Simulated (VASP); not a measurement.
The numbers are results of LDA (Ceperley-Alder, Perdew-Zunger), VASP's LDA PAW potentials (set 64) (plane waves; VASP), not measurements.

Input for VASP

### INCAR
```
SYSTEM=HgTe
PREC=Accurate; ENCUT=240; LREAL=.FALSE.
LASPH=.TRUE.
EDIFF=1E-03; NELM=100; ALGO=Normal
LMAXMIX=6
ISMEAR=0; SIGMA=0.136
IBRION=2; NSW=50; ISIF=3
EDIFFG=-0.01
LWAVE=.FALSE.; LCHARG=.FALSE.
```

### POSCAR
```
HgTe
1.0
  0.0000000000   3.3347290000   3.3347290000
  3.3347290000   0.0000000000   3.3347290000
  3.3347290000   3.3347290000   0.0000000000
Hg Te
1 1
Cart
  0.0000000000   0.0000000000   0.0000000000
  1.6673645000   1.6673645000   1.6673645000
```

File KPOINTS:
```
Automatic mesh
0
Gamma
2 2 2
0 0 0
```

POTCAR, in this order: Hg Te (LDA.64 set). Program: vasp_std.

The run wrote:

### OSZICAR
```
       N       E                     dE             d eps       ncg     rms          rms(c)
DAV:   1     0.633274236133E+02    0.63327E+02   -0.53231E+03    78   0.635E+02
DAV:   2    -0.179050433233E+01   -0.65118E+02   -0.62882E+02    93   0.191E+02
DAV:   3    -0.403268484219E+01   -0.22422E+01   -0.22316E+01    83   0.359E+01
DAV:   4    -0.405963689502E+01   -0.26952E-01   -0.26947E-01   114   0.347E+00
DAV:   5    -0.405975691171E+01   -0.12002E-03   -0.12002E-03    72   0.157E-01    0.746E+00
DAV:   6    -0.375467028673E+01    0.30509E+00   -0.73143E-01    88   0.103E+01    0.590E+00
DAV:   7    -0.373520937435E+01    0.19461E-01   -0.14403E-01    88   0.237E+00    0.225E+00
DAV:   8    -0.373254028708E+01    0.26691E-02   -0.90723E-03    83   0.111E+00    0.646E-01
DAV:   9    -0.373225042524E+01    0.28986E-03   -0.68143E-04    44   0.270E-01
   1 F= -.37322504E+01 E0= -.37191370E+01  d E =-.373225E+01
       N       E                     dE             d eps       ncg     rms          rms(c)
DAV:   1    -0.377719223113E+01   -0.44652E-01   -0.87871E-01    88   0.103E+01    0.155E+00
DAV:   2    -0.373768579431E+01    0.39506E-01   -0.10246E-01    83   0.396E+00    0.565E-01
DAV:   3    -0.373392034726E+01    0.37654E-02   -0.97703E-03    88   0.868E-01    0.522E-01
DAV:   4    -0.373322894807E+01    0.69140E-03   -0.13583E-03    52   0.220E-01
   2 F= -.37332289E+01 E0= -.37201156E+01  d E =-.978523E-03
       N       E                     dE             d eps       ncg     rms          rms(c)
DAV:   1    -0.376918922156E+01   -0.35269E-01   -0.77225E-01    88   0.964E+00    0.143E+00
DAV:   2    -0.373354368092E+01    0.35646E-01   -0.92218E-02    83   0.371E+00    0.543E-01
DAV:   3    -0.373014285245E+01    0.34008E-02   -0.88423E-03    88   0.820E-01    0.495E-01
DAV:   4    -0.372951207935E+01    0.63077E-03   -0.11851E-03    47   0.207E-01
   3 F= -.37295121E+01 E0= -.37163987E+01  d E =0.273835E-02
       N       E                     dE             d eps       ncg     rms          rms(c)
DAV:   1    -0.374804745763E+01   -0.17905E-01   -0.32705E-01    88   0.625E+00    0.900E-01
DAV:   2    -0.373387631908E+01    0.14171E-01   -0.38249E-02    83   0.242E+00    0.282E-01
DAV:   3    -0.373255982631E+01    0.13165E-02   -0.34800E-03    83   0.504E-01    0.268E-01
DAV:   4    -0.373234246895E+01    0.21736E-03   -0.50152E-04    39   0.131E-01
   4 F= -.37323425E+01 E0= -.37192293E+01  d E =-.920437E-04
       N       E                     dE             d eps       ncg     rms          rms(c)
DAV:   1    -0.373599075624E+01   -0.34309E-02   -0.55757E-02    88   0.258E+00    0.367E-01
DAV:   2    -0.373330520751E+01    0.26855E-02   -0.72199E-03    68   0.105E+00    0.153E-01
DAV:   3    -0.373306452396E+01    0.24068E-03   -0.61419E-04    39   0.215E-01
   5 F= -.37330645E+01 E0= -.37199511E+01  d E =-.814099E-03
       N       E                     dE             d eps       ncg     rms          rms(c)
DAV:   1    -0.373330217298E+01    0.30345E-05   -0.28703E-03    63   0.632E-01    0.857E-02
DAV:   2    -0.373314068030E+01    0.16149E-03   -0.41144E-04    39   0.259E-01
   6 F= -.37331407E+01 E0= -.37200273E+01  d E =-.890255E-03
       N       E                     dE             d eps       ncg     rms          rms(c)
DAV:   1    -0.377090011004E+01   -0.37598E-01   -0.73624E-01    88   0.946E+00    0.133E+00
DAV:   2    -0.373627321559E+01    0.34627E-01   -0.94065E-02    83   0.386E+00    0.480E-01
DAV:   3    -0.373321949282E+01    0.30537E-02   -0.81485E-03    88   0.767E-01    0.439E-01
DAV:   4    -0.373267010470E+01    0.54939E-03   -0.12930E-03    55   0.213E-01
   7 F= -.37326701E+01 E0= -.37195570E+01  d E =0.470576E-03
```

File OUTCAR:
```
------------------------ aborting loop because EDIFF is reached ----------------------------------------
  FORCE on cell =-STRESS in cart. coord.  units (eV):
  Direction    XX          YY          ZZ          XY          YZ          ZX
  --------------------------------------------------------------------------------------
  Total        0.0088726      0.0088726      0.0088726     -0.0000000     -0.0000000      0.0000000
  in kB        0.1913109      0.1913109      0.1913109     -0.0000000     -0.0000000      0.0000000
  external PRESSURE =       0.1913109 kB  Pullay stress =       0.0000000 kB
  volume of cell :       74.31
      direct lattice vectors                 reciprocal lattice vectors
    -0.000000000  3.336808977  3.336808977    -0.149843759  0.149843759  0.149843759
     3.336808977  0.000000000  3.336808977     0.149843759 -0.149843759  0.149843759
     3.336808977  3.336808977 -0.000000000     0.149843759  0.149843759 -0.149843759
 POSITION                                       TOTAL-FORCE (eV/Angst)
 -----------------------------------------------------------------------------------
      0.00000      0.00000      0.00000        -0.000000     -0.000000     -0.000000
      1.66840      1.66840      1.66840         0.000000      0.000000      0.000000
 -----------------------------------------------------------------------------------
    total drift:                               -0.000001     -0.000001     -0.000002
  FREE ENERGIE OF THE ION-ELECTRON SYSTEM (eV)
  ---------------------------------------------------
  free  energy   TOTEN  =        -3.7326701047 eV

  energy  without entropy=       -3.7064438509  energy(sigma->0) =       -3.71955698

 reached required accuracy - stopping structural energy minimisation
```
(Selected blocks of OUTCAR.)

File CONTCAR:
```
HgTe
   1.00000000000000
    -0.0000000000000000    3.3368089769743086    3.3368089769743086
     3.3368089769743086    0.0000000000000000    3.3368089769743086
     3.3368089769743086    3.3368089769743086   -0.0000000000000000
  Hg              Te
     1     1
Direct
     0.0000000000000000    0.0000000000000000    0.0000000000000000
     0.2500000000000000    0.2500000000000000    0.2500000000000000
```

At this cut-off the stress carries a Pulay error, which pulls relaxed volumes low. The loose EDIFF (1E-03 eV) also makes the stress noisy: the run stops at a cell higher in energy than those of steps 2, 5 and 6, so its final volume isn't a well-located minimum, though VASP reports the required accuracy as reached.

The structure comes from a computed database's HgTe entry; how it stands against other phases isn't given here. This run relaxes it. Symmetry was kept, so distortions that lower it aren't found. The k-mesh is coarse (spacing up to 0.82 per Å, 2π included), so the numbers may not be converged in it. The run is one of a series of settings (EDIFF = 1E-03, EDIFFG = -0.01, ENCUT = 240, IBRION = 2, ISIF = 3, NSW = 50, KPOINTS 2×2×2 Γ-centred mesh against the base run), some of them coarse on purpose.
